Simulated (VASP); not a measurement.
Method: PBE GGA, VASP's PBE PAW potentials (set 64) (plane waves; VASP).

VASP ran on this input.

**POSCAR**
```
Ga31As32Si
1
   11.5222104212    -0.0000000000    -0.0000000000
   -0.0000000000    11.5222104212     0.0000000000
    0.0000000000     0.0000000000    11.5222104212
Ga As Si
31 32 1
Direct
  0.5000000000   0.0000000000   0.0000000000
  0.7500000000   0.2500000000   0.0000000000
  0.7500000000   0.0000000000   0.2500000000
  0.0000000000   0.0000000000   0.0000000000
  0.2500000000   0.2500000000   0.0000000000
  0.5000000000   0.5000000000   0.0000000000
  0.7500000000   0.7500000000   0.0000000000
  0.2500000000   0.0000000000   0.2500000000
  0.5000000000   0.2500000000   0.2500000000
  0.7500000000   0.5000000000   0.2500000000
  0.5000000000   0.0000000000   0.5000000000
  0.7500000000   0.2500000000   0.5000000000
  0.7500000000   0.0000000000   0.7500000000
  0.0000000000   0.5000000000   0.0000000000
  0.2500000000   0.7500000000   0.0000000000
  0.0000000000   0.2500000000   0.2500000000
  0.2500000000   0.5000000000   0.2500000000
  0.5000000000   0.7500000000   0.2500000000
  0.0000000000   0.0000000000   0.5000000000
  0.2500000000   0.2500000000   0.5000000000
  0.7500000000   0.7500000000   0.5000000000
  0.2500000000   0.0000000000   0.7500000000
  0.5000000000   0.2500000000   0.7500000000
  0.7500000000   0.5000000000   0.7500000000
  0.0000000000   0.7500000000   0.2500000000
  0.0000000000   0.5000000000   0.5000000000
  0.2500000000   0.7500000000   0.5000000000
  0.0000000000   0.2500000000   0.7500000000
  0.2500000000   0.5000000000   0.7500000000
  0.5000000000   0.7500000000   0.7500000000
  0.0000000000   0.7500000000   0.7500000000
  0.6250000000   0.1250000000   0.1250000000
  0.8750000000   0.3750000000   0.1250000000
  0.8750000000   0.1250000000   0.3750000000
  0.1250000000   0.1250000000   0.1250000000
  0.3750000000   0.3750000000   0.1250000000
  0.6250000000   0.6250000000   0.1250000000
  0.8750000000   0.8750000000   0.1250000000
  0.3750000000   0.1250000000   0.3750000000
  0.6254130000   0.3791350000   0.3785160000
  0.8750000000   0.6250000000   0.3750000000
  0.6250000000   0.1250000000   0.6250000000
  0.8750000000   0.3750000000   0.6250000000
  0.8750000000   0.1250000000   0.8750000000
  0.1250000000   0.6250000000   0.1250000000
  0.3750000000   0.8750000000   0.1250000000
  0.1250000000   0.3750000000   0.3750000000
  0.3759360000   0.6266890000   0.3753570000
  0.6250000000   0.8750000000   0.3750000000
  0.1250000000   0.1250000000   0.6250000000
  0.3760740000   0.3791450000   0.6264650000
  0.6228940000   0.6213760000   0.6265390000
  0.8750000000   0.8750000000   0.6250000000
  0.3750000000   0.1250000000   0.8750000000
  0.6250000000   0.3750000000   0.8750000000
  0.8750000000   0.6250000000   0.8750000000
  0.1250000000   0.8750000000   0.3750000000
  0.1250000000   0.6250000000   0.6250000000
  0.3750000000   0.8750000000   0.6250000000
  0.1250000000   0.3750000000   0.8750000000
  0.3750000000   0.6250000000   0.8750000000
  0.6250000000   0.8750000000   0.8750000000
  0.1250000000   0.8750000000   0.8750000000
  0.4995300000   0.4975620000   0.5034130000
```

### INCAR
```
! general
SYSTEM   =  Ga31As32Si
PREC     =  Normal
ENCUT    =  400   ! plane-wave cut-off (eV)
LREAL    =  Auto
LASPH    =  .True.   ! aspherical one-centre terms
ISYM     =  0
NELECT   =  255.0

! electronic loop
EDIFF    =  1E-5   ! SCF stop (eV)
NELM     =  100
NELMIN   =  4
ALGO     =  Fast   ! Davidson, then RMM-DIIS
LMAXMIX  =  4

! smearing
ISMEAR   =  0   ! Gaussian
SIGMA    =  0.05

! functional
GGA      =  PE   ! PBE

! spin
ISPIN    =  2
MAGMOM   =  64*0.0156
NUPDOWN  =  1

! ions
IBRION   =  2   ! conjugate gradients
NSW      =  60
ISIF     =  2   ! forces and stress, cell fixed
EDIFFG   =  -0.03   ! ionic stop

! output
LWAVE    =  .True.
LCHARG   =  .False.
LORBIT   =  10
```

**KPOINTS**
```
Regular mesh
0
Gamma
 1 1 1
0 0 0
```

POTCAR, in this order: Ga As Si (PBE.64 set). Program: vasp_gam.

Output of the run:

**OSZICAR**
```
...
DAV:   3    -0.264566409835E+03   -0.19324E+03   -0.18862E+03   768   0.720E+01
DAV:   4    -0.270704085340E+03   -0.61377E+01   -0.60936E+01   736   0.136E+01
DAV:   5    -0.270863328744E+03   -0.15924E+00   -0.15891E+00   840   0.210E+00    0.205E+01
RMM:   6    -0.266616724408E+03    0.42466E+01   -0.65697E+00   640   0.355E+00    0.120E+01
RMM:   7    -0.265975011488E+03    0.64171E+00   -0.10116E+01   641   0.427E+00    0.302E+00
RMM:   8    -0.265871453848E+03    0.10356E+00   -0.18904E+00   640   0.236E+00    0.141E+00
RMM:   9    -0.265832204298E+03    0.39250E-01   -0.10519E-01   646   0.699E-01    0.844E-01
RMM:  10    -0.265814881707E+03    0.17323E-01   -0.39765E-02   648   0.320E-01    0.472E-01
RMM:  11    -0.265816350506E+03   -0.14688E-02   -0.33053E-02   648   0.240E-01    0.131E-01
RMM:  12    -0.265817298827E+03   -0.94832E-03   -0.34211E-03   648   0.113E-01    0.575E-02
RMM:  13    -0.265817465038E+03   -0.16621E-03   -0.99828E-04   677   0.562E-02    0.267E-02
RMM:  14    -0.265817495033E+03   -0.29994E-04   -0.24593E-04   683   0.250E-02    0.120E-02
RMM:  15    -0.265817497948E+03   -0.29151E-05   -0.36613E-05   465   0.114E-02
   1 F= -.26581750E+03 E0= -.26578734E+03  d E =-.265817E+03  mag=     1.0000
       N       E                     dE             d eps       ncg     rms          rms(c)
DAV:   1    -0.265905637842E+03   -0.88143E-01   -0.27312E+00   704   0.280E+00    0.618E-01
RMM:   2    -0.265921373573E+03   -0.15736E-01   -0.19963E-01   640   0.718E-01    0.200E-01
RMM:   3    -0.265923724253E+03   -0.23507E-02   -0.30320E-02   663   0.292E-01    0.122E-01
RMM:   4    -0.265924025019E+03   -0.30077E-03   -0.55823E-03   666   0.121E-01    0.651E-02
RMM:   5    -0.265924120504E+03   -0.95485E-04   -0.11104E-03   695   0.538E-02    0.321E-02
RMM:   6    -0.265924137180E+03   -0.16676E-04   -0.16990E-04   620   0.224E-02    0.134E-02
RMM:   7    -0.265924142251E+03   -0.50705E-05   -0.40513E-05   431   0.109E-02
   2 F= -.26592414E+03 E0= -.26589751E+03  d E =-.106644E+00  mag=     1.0000
       N       E                     dE             d eps       ncg     rms          rms(c)
DAV:   1    -0.265935238293E+03   -0.11101E-01   -0.84041E-01   696   0.156E+00    0.338E-01
RMM:   2    -0.265939903682E+03   -0.46654E-02   -0.60682E-02   641   0.401E-01    0.109E-01
RMM:   3    -0.265940581893E+03   -0.67821E-03   -0.92869E-03   654   0.163E-01    0.630E-02
RMM:   4    -0.265940677418E+03   -0.95525E-04   -0.17860E-03   672   0.683E-02    0.338E-02
RMM:   5    -0.265940705012E+03   -0.27594E-04   -0.32834E-04   674   0.296E-02    0.177E-02
RMM:   6    -0.265940709193E+03   -0.41808E-05   -0.47773E-05   458   0.123E-02
   3 F= -.26594071E+03 E0= -.26591537E+03  d E =-.123211E+00  mag=     1.0000
       N       E                     dE             d eps       ncg     rms          rms(c)
DAV:   1    -0.265940744387E+03   -0.39375E-04   -0.27542E-03   736   0.899E-02    0.208E-02
RMM:   2    -0.265940760344E+03   -0.15958E-04   -0.21190E-04   616   0.238E-02    0.705E-03
RMM:   3    -0.265940763561E+03   -0.32172E-05   -0.36395E-05   430   0.101E-02    0.377E-03
RMM:   4    -0.265940764223E+03   -0.66134E-06   -0.65103E-06   358   0.417E-03
   4 F= -.26594076E+03 E0= -.26591549E+03  d E =-.123266E+00  mag=     1.0000
       N       E                     dE             d eps       ncg     rms          rms(c)
DAV:   1    -0.265949828120E+03   -0.90646E-02   -0.29712E-01   672   0.101E+00    0.202E-01
RMM:   2    -0.265951430379E+03   -0.16023E-02   -0.20620E-02   640   0.257E-01    0.647E-02
RMM:   3    -0.265951689816E+03   -0.25944E-03   -0.33038E-03   660   0.106E-01    0.397E-02
RMM:   4    -0.265951708434E+03   -0.18619E-04   -0.57876E-04   659   0.436E-02    0.192E-02
RMM:   5    -0.265951716856E+03   -0.84212E-05   -0.11613E-04   635   0.200E-02    0.863E-03
RMM:   6    -0.265951719112E+03   -0.22565E-05   -0.24222E-05   420   0.908E-03
   5 F= -.26595172E+03 E0= -.26592690E+03  d E =-.109549E-01  mag=     1.0000
       N       E                     dE             d eps       ncg     rms          rms(c)
DAV:   1    -0.265953084524E+03   -0.13677E-02   -0.11546E-01   736   0.631E-01    0.127E-01
RMM:   2    -0.265953716002E+03   -0.63148E-03   -0.81011E-03   640   0.161E-01    0.407E-02
RMM:   3    -0.265953819503E+03   -0.10350E-03   -0.13072E-03   659   0.667E-02    0.249E-02
RMM:   4    -0.265953828224E+03   -0.87214E-05   -0.23212E-04   657   0.275E-02    0.123E-02
RMM:   5    -0.265953831661E+03   -0.34361E-05   -0.46239E-05   480   0.127E-02
   6 F= -.26595383E+03 E0= -.26592926E+03  d E =-.130674E-01  mag=     1.0000
       N       E                     dE             d eps       ncg     rms          rms(c)
DAV:   1    -0.265957268418E+03   -0.34402E-02   -0.65874E-02   688   0.487E-01    0.787E-02
RMM:   2    -0.265957516240E+03   -0.24782E-03   -0.30444E-03   640   0.104E-01    0.301E-02
RMM:   3    -0.265957565860E+03   -0.49620E-04   -0.52851E-04   677   0.436E-02    0.187E-02
RMM:   4    -0.265957569730E+03   -0.38694E-05   -0.77235E-05   578   0.175E-02
   7 F= -.26595757E+03 E0= -.26593310E+03  d E =-.373807E-02  mag=     1.0000
       N       E                     dE             d eps       ncg     rms          rms(c)
DAV:   1    -0.265959232541E+03   -0.16667E-02   -0.27104E-01   656   0.991E-01    0.159E-01
RMM:   2    -0.265960268567E+03   -0.10360E-02   -0.12655E-02   640   0.212E-01    0.611E-02
RMM:   3    -0.265960481641E+03   -0.21307E-03   -0.22263E-03   682   0.892E-02    0.390E-02
RMM:   4    -0.265960497439E+03   -0.15797E-04   -0.31960E-04   648   0.355E-02    0.159E-02
RMM:   5    -0.265960506570E+03   -0.91319E-05   -0.80751E-05   578   0.172E-02
   8 F= -.26596051E+03 E0= -.26593629E+03  d E =-.667491E-02  mag=     1.0000
       N       E                     dE             d eps       ncg     rms          rms(c)
DAV:   1    -0.265962511167E+03   -0.20137E-02   -0.88794E-02   736   0.563E-01    0.892E-02
RMM:   2    -0.265962834500E+03   -0.32333E-03   -0.39995E-03   640   0.120E-01    0.344E-02
RMM:   3    -0.265962900223E+03   -0.65723E-04   -0.70649E-04   678   0.504E-02    0.225E-02
RMM:   4    -0.265962905298E+03   -0.50742E-05   -0.10447E-04   621   0.204E-02    0.861E-03
RMM:   5    -0.265962907946E+03   -0.26486E-05   -0.24610E-05   409   0.982E-03
   9 F= -.26596291E+03 E0= -.26593869E+03  d E =-.240138E-02  mag=     1.0000
       N       E                     dE             d eps       ncg     rms          rms(c)
DAV:   1    -0.265963178317E+03   -0.27302E-03   -0.56485E-02   704   0.449E-01    0.713E-02
RMM:   2    -0.265963388918E+03   -0.21060E-03   -0.25795E-03   640   0.963E-02    0.274E-02
RMM:   3    -0.265963432479E+03   -0.43561E-04   -0.45951E-04   679   0.406E-02    0.181E-02
RMM:   4    -0.265963435700E+03   -0.32213E-05   -0.67199E-05   566   0.164E-02
  10 F= -.26596344E+03 E0= -.26593922E+03  d E =-.292913E-02  mag=     1.0000
       N       E                     dE             d eps       ncg     rms          rms(c)
DAV:   1    -0.265963444407E+03   -0.11928E-04   -0.13270E-03   768   0.691E-02    0.113E-02
RMM:   2    -0.265963448085E+03   -0.36780E-05   -0.53016E-05   539   0.138E-02    0.403E-03
RMM:   3    -0.265963448412E+03   -0.32710E-06   -0.71804E-06   350   0.540E-03    0.217E-03
RMM:   4    -0.265963448400E+03    0.12669E-07   -0.73305E-07   202   0.207E-03
  11 F= -.26596345E+03 E0= -.26593923E+03  d E =-.294183E-02  mag=     1.0000
       N       E                     dE             d eps       ncg     rms          rms(c)
DAV:   1    -0.265964034629E+03   -0.58622E-03   -0.20342E-02   704   0.270E-01    0.558E-02
RMM:   2    -0.265964146070E+03   -0.11144E-03   -0.15181E-03   640   0.713E-02    0.187E-02
RMM:   3    -0.265964164888E+03   -0.18818E-04   -0.24161E-04   670   0.289E-02    0.113E-02
RMM:   4    -0.265964164181E+03    0.70715E-06   -0.34428E-05   449   0.114E-02
  12 F= -.26596416E+03 E0= -.26593981E+03  d E =-.715781E-03  mag=     1.0000
```

**OUTCAR**
```
------------------------ aborting loop because EDIFF is reached ----------------------------------------
  FORCE on cell =-STRESS in cart. coord.  units (eV):
  Direction    XX          YY          ZZ          XY          YZ          ZX
  --------------------------------------------------------------------------------------
  Total      -15.1775615    -15.1708859    -15.1794547      0.2881149     -0.0033155      0.1634258
  in kB      -15.8966341    -15.8896422    -15.8986169      0.3017651     -0.0034726      0.1711685
  external PRESSURE =     -15.8949644 kB  Pullay stress =       0.0000000 kB
  volume of cell :     1529.70
      direct lattice vectors                 reciprocal lattice vectors
    11.522210421  0.000000000  0.000000000     0.086788903  0.000000000  0.000000000
     0.000000000 11.522210421  0.000000000     0.000000000  0.086788903  0.000000000
     0.000000000  0.000000000 11.522210421     0.000000000  0.000000000  0.086788903
  FREE ENERGIE OF THE ION-ELECTRON SYSTEM (eV)
  ---------------------------------------------------
  free  energy   TOTEN  =      -265.9641641809 eV

  energy  without entropy=     -265.9154623310  energy(sigma->0) =     -265.93981326

 total charge

# of ion       s       p       d       tot
------------------------------------------
    1        1.057   1.109   0.121   2.287
    2        1.058   1.129   0.124   2.310
    3        1.058   1.129   0.124   2.311
    4        1.058   1.132   0.124   2.314
    5        1.058   1.130   0.124   2.311
    6        1.058   1.129   0.124   2.310
    7        1.058   1.129   0.124   2.311
    8        1.058   1.129   0.124   2.311
    9        1.059   1.118   0.122   2.298
   10        1.059   1.118   0.122   2.298
   11        1.058   1.130   0.124   2.311
   12        1.059   1.117   0.121   2.298
   13        1.058   1.130   0.124   2.311
   14        1.057   1.109   0.121   2.287
   15        1.058   1.129   0.123   2.310
   16        1.058   1.130   0.124   2.311
   17        1.059   1.117   0.121   2.298
   18        1.059   1.117   0.121   2.298
   19        1.057   1.109   0.121   2.287
   20        1.059   1.117   0.121   2.297
   21        1.059   1.117   0.121   2.297
   22        1.058   1.129   0.124   2.311
   23        1.059   1.116   0.121   2.297
   24        1.059   1.116   0.121   2.297
   25        1.058   1.129   0.124   2.310
   26        1.058   1.129   0.124   2.311
   27        1.059   1.117   0.121   2.297
   28        1.058   1.129   0.124   2.310
   29        1.059   1.117   0.121   2.297
   30        1.059   1.116   0.121   2.297
   31        1.058   1.129   0.124   2.311
   32        1.199   1.576   0.023   2.799
   33        1.199   1.576   0.023   2.799
   34        1.199   1.576   0.023   2.798
   35        1.198   1.580   0.024   2.802
   36        1.199   1.583   0.024   2.806
   37        1.199   1.583   0.024   2.806
   38        1.198   1.579   0.024   2.802
   39        1.199   1.583   0.024   2.806
   40        1.201   1.561   0.027   2.789
   41        1.199   1.583   0.024   2.806
   42        1.199   1.583   0.024   2.806
   43        1.199   1.583   0.024   2.805
   44        1.198   1.580   0.024   2.802
   45        1.199   1.576   0.023   2.798
   46        1.199   1.576   0.023   2.798
   47        1.199   1.583   0.024   2.806
   48        1.202   1.561   0.027   2.789
   49        1.199   1.583   0.024   2.806
   50        1.199   1.576   0.023   2.798
   51        1.202   1.560   0.027   2.789
   52        1.202   1.561   0.027   2.789
   53        1.199   1.576   0.023   2.799
   54        1.199   1.576   0.023   2.798
   55        1.199   1.582   0.024   2.805
   56        1.199   1.575   0.023   2.798
   57        1.199   1.576   0.023   2.798
   58        1.199   1.583   0.024   2.806
   59        1.199   1.583   0.024   2.806
   60        1.199   1.575   0.023   2.798
   61        1.199   1.582   0.024   2.805
   62        1.199   1.576   0.023   2.798
   63        1.198   1.580   0.024   2.802
   64        0.741   0.809   0.000   1.550
--------------------------------------------------
tot         71.921  86.074   4.569 162.564

 magnetization (x)

# of ion       s       p       d       tot
------------------------------------------
    1        0.001   0.002   0.002   0.005
    2        0.000   0.003   0.002   0.005
    3        0.000   0.003   0.002   0.006
    4       -0.000   0.003   0.002   0.005
    5        0.000   0.003   0.002   0.006
    6       -0.000   0.003   0.002   0.006
    7        0.000   0.003   0.002   0.006
    8        0.000   0.003   0.002   0.006
    9        0.000   0.003   0.002   0.005
   10        0.000   0.003   0.002   0.005
   11       -0.000   0.003   0.002   0.006
   12        0.000   0.003   0.002   0.005
   13        0.000   0.003   0.002   0.005
   14        0.001   0.002   0.002   0.005
   15        0.000   0.003   0.002   0.005
   16        0.000   0.003   0.002   0.006
   17        0.000   0.003   0.002   0.005
...
```
(Selected blocks of OUTCAR.)

### CONTCAR
```
Ga31As32Si
   1.00000000000000
    11.5222104212000005    0.0000000000000000    0.0000000000000000
     0.0000000000000000   11.5222104212000005    0.0000000000000000
     0.0000000000000000    0.0000000000000000   11.5222104212000005
  Ga              As              Si
    31    32     1
Direct
     0.5000194907963373    0.0002524051381920    0.0003630752299059
     0.7505336688526435    0.2493589546160598    0.0010249455141010
     0.7505466303688402    0.0007282100829378    0.2496900079793275
     0.0000126837436554    0.0000594104612138    0.0000460169742876
     0.2496637160108903    0.2495808189063924    0.9996704094221053
     0.4999347791883120    0.4999785229057542    0.0002569438790530
     0.7505002314806896    0.7506089437040581    0.9993746239316226
     0.2496428491324882    0.9997055109246528    0.2497022505276746
     0.4973045295882107    0.2505034347425580    0.2505781586971734
     0.7498211973300644    0.5031195665911454    0.2503923132270740
     0.4999606222084213    0.0001215840737780    0.5000192121204901
     0.7498501198540198    0.2502296121642918    0.5031547012532097
     0.7505155824014715    0.9993691341306513    0.7505603532577032
     0.9999039594362702    0.5000031015541978    0.0004155029370527
     0.2494067350874974    0.7506820841410886    0.0009679530885489
     0.9994188385436282    0.2496122680211714    0.2496374712214807
     0.2502935319456572    0.4971717373955895    0.2503722373963331
     0.5030181986469989    0.7499075096310742    0.2503403490762168
     0.9998171416897808    0.0000259734613550    0.5000706339206691
     0.2501693990205081    0.2502429615716543    0.4972371029835415
     0.7496336704312629    0.7496388617640427    0.4972601005601489
     0.2494771777390488    0.0007620583790625    0.7506207486932540
     0.5030039848484615    0.2501986372002340    0.7500809689035169
     0.7499725470996560    0.4970060567799033    0.7501014423075846
     0.0006865579180017    0.7507086055328503    0.2496706602199048
     0.0000724545031146    0.5000268239110474    0.5000112405208589
     0.2501302890244759    0.7499775824471389    0.5030386014489970
     0.0008158795176716    0.2493994519247674    0.7506734334651876
     0.2498470603141879    0.5030264045592087    0.7501275250998565
     0.4969400511190269    0.7500144799623082    0.7502308741372103
     0.9992117933858391    0.7507212846984341    0.7505180115173403
     0.6246005836517071    0.1259366923458443    0.1261854636424651
     0.8740566522114749    0.3753338930025170    0.1260906555519080
     0.8741298042989448    0.1259466471873276    0.3753559946041677
     0.1248988366368928    0.1249227952684662    0.1249150978175737
     0.3748251154309099    0.3747511731122500    0.1243714339411272
     0.6252416908056981    0.6252688755107849    0.1241791386595476
     0.8750978731814857    0.8751392225567797    0.1248963137191796
     0.3748406805128324    0.1243505105844313    0.3748194041782183
     0.6214794057885621    0.3788763160060178    0.3789594166902021
     0.8758586672918556    0.6253303334753175    0.3748437789145939
     0.6252030039734193    0.1241233317879052    0.6252635676365719
     0.8759863267883418    0.3747270791534705    0.6253156286638408
     0.8750881420087933    0.1248621819334793    0.8751261679894858
     0.1258329312312582    0.6246692358423452    0.1260340034946425
     0.3753596246545644    0.8742396056755471    0.1260313656447652
     0.1242434453682006    0.3747533617000485    0.3747532198965587
     0.3787177601292735    0.6214402755014011    0.3788063357159491
     0.6252821259301692    0.8758301471644382    0.3748500391050180
     0.1258160402749888    0.1257502932682730    0.6246358268115667
     0.3784963983336290    0.3786763923910729    0.6216093702055245
     0.6212376036871065    0.6213120489823651    0.6217598756664533
     0.8739979885566578    0.8741248700553136    0.6246301372573059
     0.3752968142607486    0.1258294900070552    0.8742757845298346
     0.6253456609876715    0.3746574735378939    0.8760452641511421
     0.8742505022294288    0.6247196433110815    0.8742397204460902
     0.1258839561939182    0.8743102524887958    0.3753383135971988
     0.1240630671832105    0.6253079800949141    0.6252486271337433
     0.3747665001656944    0.8759127653656721    0.6252651922182062
     0.1257778184602856    0.3752445647114548    0.8744178116554328
     0.3745906342026702    0.6252643621587103    0.8760428412497696
     0.6246738484086368    0.8743230476978310    0.8742952115309364
     0.1248771864150266    0.8751297775717174    0.8750964598926071
     0.4999049395188205    0.5001003691726624    0.5003846682769479
```

The cell is charged, with a uniform compensating background. The supercell is sampled at Γ alone, which is coarse: total energies, pressure and levels can be off, energies of defects by several tenths of an eV.

The cell is a supercell with a defect, built from GaAs (zinc blende): Si_Ga, charge +2. Si on a Ga site is a shallow donor, whose own charge state is +1. The second electron is taken from the host's valence band: the unpaired spin is spread over the As atoms, with almost none on Si. So this isn't a localised +2 state of the defect. The energy and pressure hold no correction for the cell's charge.
